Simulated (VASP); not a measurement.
OSZICAR of a VASP run on KCl (rock salt):

### OSZICAR
```
       N       E                     dE             d eps       ncg     rms          rms(c)
DAV:   1     0.101634559330E+03    0.10163E+03   -0.69747E+03  1416   0.112E+03
DAV:   2    -0.113999681460E+01   -0.10277E+03   -0.95929E+02  1856   0.266E+02
DAV:   3    -0.705822670392E+01   -0.59182E+01   -0.58872E+01  1796   0.598E+01
DAV:   4    -0.725344020663E+01   -0.19521E+00   -0.19498E+00  2396   0.101E+01
DAV:   5    -0.725530125382E+01   -0.18610E-02   -0.18610E-02  1856   0.926E-01    0.339E+00
DAV:   6    -0.701000487123E+01    0.24530E+00   -0.45992E-01  1692   0.400E+00    0.277E+00
DAV:   7    -0.699645423266E+01    0.13551E-01   -0.10895E-01  1820   0.213E+00    0.159E+00
DAV:   8    -0.700661660935E+01   -0.10162E-01   -0.18616E-02  2024   0.117E+00    0.196E-01
DAV:   9    -0.700713716390E+01   -0.52055E-03   -0.91893E-04  1876   0.207E-01    0.979E-02
DAV:  10    -0.700773932430E+01   -0.60216E-03   -0.55601E-04  1624   0.185E-01    0.149E-02
DAV:  11    -0.700775539475E+01   -0.16070E-04   -0.19863E-05  1868   0.364E-02    0.108E-02
DAV:  12    -0.700775885665E+01   -0.34619E-05   -0.60942E-06  1720   0.177E-02    0.359E-03
DAV:  13    -0.700775903176E+01   -0.17511E-06   -0.49538E-07  1884   0.591E-03    0.900E-04
DAV:  14    -0.700775905985E+01   -0.28094E-07   -0.84114E-08  1436   0.236E-03
   1 F= -.70077591E+01 E0= -.70077591E+01  d E =-.836046E-18
```

Q: Which electronic solver shows in the log?

A: It is blocked Davidson (ALGO = Normal, or the opening steps of other solvers). The INCAR had ALGO = Normal.

Q: Can the final energy be trusted as converged?

A: The run converged. It stopped with EDIFF = 1E-7, NELM = 100 (PBEsol GGA, plane waves, VASP's PBE PAW potentials (set 64)).

The compound is KCl in the rock salt structure. This cell was strained or had an atom moved on purpose.
